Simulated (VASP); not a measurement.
# LaZn (Pm-3m) in VASP: notebook, part 2 of 2

VASP 6.6.1. Earlier steps stand in the parts before.

## (4) Single point, PBEsol (25.19 Å³/atom)

This run uses another cell than the first one, of 25.19 Å³/atom.

The input, INCAR:

```
SYSTEM = LaZn
PREC = Accurate
ENCUT = 520
EDIFF = 1E-6
ISMEAR = 0
SIGMA = 0.05
LREAL = .False.
LASPH = .True.
NELM = 80
ALGO = Fast
ISIF = 2
LWAVE = .False.
LCHARG = .False.
GGA = PS
NBANDS = 18
```

The input, KPOINTS:

```
regular mesh
0
Gamma
  8 8 8
  0 0 0
```

The input, POSCAR:

```
LaZn
1.0
    3.6934952855      0.0000000000      0.0000000000
    0.0000000000      3.6934952855      0.0000000000
    0.0000000000      0.0000000000      3.6934952855
La Zn
1 1
Direct
    0.0000000000      0.0000000000      0.0000000000
    0.5000000000      0.5000000000      0.5000000000
```

Potentials or basis: VASP PAW PBE potentials, release 64 (La, Zn).

Command:

```sh
cat potpaw_PBE.64/La/POTCAR potpaw_PBE.64/Zn/POTCAR > POTCAR
mpirun -np 1 vasp_std > vasp.out
```

OUTCAR:

```text
SYSTEM = LaZn
   PREC = Accurate
   ENCUT = 520
   EDIFF = 1E-6
   ISMEAR = 0
   LREAL = .False.
   LASPH = .True.
   NELM = 80
   ISIF = 2
   GGA = PS

 ion  position               nearest neighbor table
   1  0.000  0.000  0.000-   2 3.20   2 3.20   2 3.20   2 3.20   2 3.20   2 3.20   2 3.20   2 3.20

   2  0.500  0.500  0.500-   1 3.20   1 3.20   1 3.20   1 3.20   1 3.20   1 3.20   1 3.20   1 3.20

  LATTYP: Found a simple cubic cell.
 ALAT       =     3.6934952855

  Lattice vectors:

 A1 = (   3.6934952855,   0.0000000000,   0.0000000000)
 A2 = (   0.0000000000,   3.6934952855,   0.0000000000)
 A3 = (   0.0000000000,   0.0000000000,   3.6934952855)

Analysis of symmetry for initial positions (statically):
=====================================================================
 Subroutine PRICEL returns:
 Original cell was already a primitive cell.

 Routine SETGRP: Setting up the symmetry group for a
 simple cubic supercell.

 Subroutine GETGRP returns: Found 48 space group operations
 (whereof 48 operations were pure point group operations)
 out of a pool of 48 trial point group operations.

The static configuration has the point symmetry O_h .

Analysis of symmetry for dynamics (positions and initial velocities):
=====================================================================
 Subroutine PRICEL returns:
 Original cell was already a primitive cell.

 Routine SETGRP: Setting up the symmetry group for a
 simple cubic supercell.

 Subroutine GETGRP returns: Found 48 space group operations
 (whereof 48 operations were pure point group operations)
 out of a pool of 48 trial point group operations.

The dynamic configuration has the point symmetry O_h .

 Subroutine INISYM returns: Found 48 space group operations
 (whereof 48 operations are pure point group operations),
 and found     1 'primitive' translations

----------------------------------------------------------------------------------------

[... 111 lines left out ...]
     AMIX     =   0.40;   BMIX     =  1.00
     AMIX_MAG =   1.60;   BMIX_MAG =  1.00
  volume/ion in A,a.u.               =      25.19       170.01
  Fermi-wavevector in a.u.,A,eV,Ry     =   1.260511  2.382020 21.618126  1.588887
  Thomas-Fermi vector in A             =   2.394017
   LORBIT       =      0    0 simple, 1 ext, 2 COOP (PROOUT), +10 PAW based schemes
   GGA     = PS    functional components
   LHFCALC =     F    Hartree Fock is set to
   AEXX    =    0.0000 exact exchange contribution
   IVDW    =     0    specifies the selected vdW correction
   LEPSILON=     F    determine dielectric tensor
   LRPA    =     F    only Hartree local field effects (RPA)
 non-spin polarized calculation
 RMM-DIIS sequential band-by-band and
 Gauss-broadening in eV      SIGMA  =   0.05
  energy-cutoff  :      520.00
  volume of cell :       50.39
 maximum number of plane-waves:      1376
 NGX is ok and might be reduce to    28
   NGX = 13   NGY = 13   NGZ = 13

 number of electron      23.0000019 magnetization

 Free energy of the ion-electron system (eV)
  ---------------------------------------------------
  ext. energy  EPLUGINS =         0.00000000
  ---------------------------------------------------
  free energy    TOTEN  =        -7.47688348 eV

  energy without entropy =       -7.47171543  energy(sigma->0) =       -7.47429945

 E-fermi :   6.4800     XC(G=0): -10.4641

 val. band max:        6.4643492735   @ k =   0.2500   0.1250   0.0000
 cond. band min:       6.5038498653   @ k =   0.2500   0.1250   0.1250
 fundamental gap:      0.0395005918
 Fermi energy:         6.4800203912

 k-point     1 :       0.0000    0.0000    0.0000
  band No.  band energies     occupation
      1     -26.1964      2.00000
      2      -9.5055      2.00000
      3      -9.5055      2.00000
      4      -9.5055      2.00000
      5      -0.5981      2.00000
      6      -0.5981      2.00000
[... 481 lines left out ...]
      5      -0.5421      2.00000
      6      -0.5104      2.00000
[... 10 lines left out ...]
     17       8.8428      0.00000
     18       8.9349      0.00000

 [... further k-points ...]

------------------------ aborting loop because EDIFF is reached ----------------------------------------

  FORCE on cell =-STRESS in cart. coord.  units (eV):
  Direction    XX          YY          ZZ          XY          YZ          ZX
  --------------------------------------------------------------------------------------
  -------------------------------------------------------------------------------------
  Total       -0.0368746     -0.0368746     -0.0368746     -0.0000000     -0.0000000      0.0000000
  in kB       -1.1725328     -1.1725328     -1.1725328     -0.0000000     -0.0000000      0.0000000
  external PRESSURE =      -1.1725328 kB  Pullay stress =       0.0000000 kB

 VOLUME and BASIS-vectors are now :
 -----------------------------------------------------------------------------
  energy-cutoff  :      520.00
  volume of cell :       50.39
      direct lattice vectors                 reciprocal lattice vectors
     3.693495286  0.000000000  0.000000000     0.270746251  0.000000000  0.000000000
     0.000000000  3.693495286  0.000000000     0.000000000  0.270746251  0.000000000
     0.000000000  0.000000000  3.693495286     0.000000000  0.000000000  0.270746251

 POSITION                                       TOTAL-FORCE (eV/Angst)
 -----------------------------------------------------------------------------------
      0.00000      0.00000      0.00000         0.000000      0.000000      0.000000
      1.84675      1.84675      1.84675         0.000000      0.000000      0.000000
 -----------------------------------------------------------------------------------
    total drift:                                0.000000      0.000000      0.000000

  FREE ENERGIE OF THE ION-ELECTRON SYSTEM (eV)
  ---------------------------------------------------
  free  energy   TOTEN  =        -7.4768834775 eV

  energy  without entropy=       -7.4717154304  energy(sigma->0) =       -7.47429945
```

stdout:

```text
POSCAR found type information on POSCAR LaZn
 POSCAR found :  2 types and       2 ions
 scaLAPACK will be used
 -----------------------------------------------------------------------------
|                                                                             |
|                                                                             |
|     You enforced a specific xc type in the INCAR file but a different       |
|     I HOPE YOU KNOW WHAT YOU ARE DOING!                                     |
|                                                                             |
 -----------------------------------------------------------------------------

 LDA part: xc-table for (Slater+PW92), standard interpolation
 POSCAR, INCAR and KPOINTS ok, starting setup
 FFT: planning ... GRIDC
 FFT: planning ... GRID_SOFT
 FFT: planning ... GRID
 WAVECAR not read
 entering main loop
WARNING in EDDRMM: call to ZHEGV failed, returncode =   6  3     11
WARNING in EDDRMM: call to ZHEGV failed, returncode =   6  3     11
```

Run time: 38 s. Hardware: 1 thread of Intel Xeon 6975P-C (Granite Rapids), shared host; peak memory 0.19 GiB.

What came out:

* Free energy: -7.4769 eV
* Pressure: -0.1 GPa
* Band gap on the k mesh: zero (an odd number of electrons rules out a gap without spin polarisation)

Caveat: the PAW data sets were made with another functional, which shifts forces and pressure a little; spin-orbit coupling is left out, which moves the levels of the heavy elements.

## (5) Summary

| cell | gap on the mesh (eV) | pressure (GPa) |
| --- | --- | --- |
| a = 3.644 Å, 2 atoms | none | 2.3 |
| a = 3.669 Å, 2 atoms | none | 1.1 |
| a = 3.693 Å, 2 atoms | none | -0.1 |

Alike in all rows: task single point; level PBEsol; potentials or basis VASP PAW PBE potentials, release 64 (La, Zn); no spin polarisation; k mesh 8 × 8 × 8; cutoff (eV) 520; smearing gaussian 0.05 eV.

Caveats: the PAW data sets were made with another functional, which shifts forces and pressure a little; spin-orbit coupling is left out, which moves the levels of the heavy elements.

Absolute energies hang on the potentials; compare differences alone.

The gap in the log of VASP goes by the Fermi energy; the results here count the filled bands.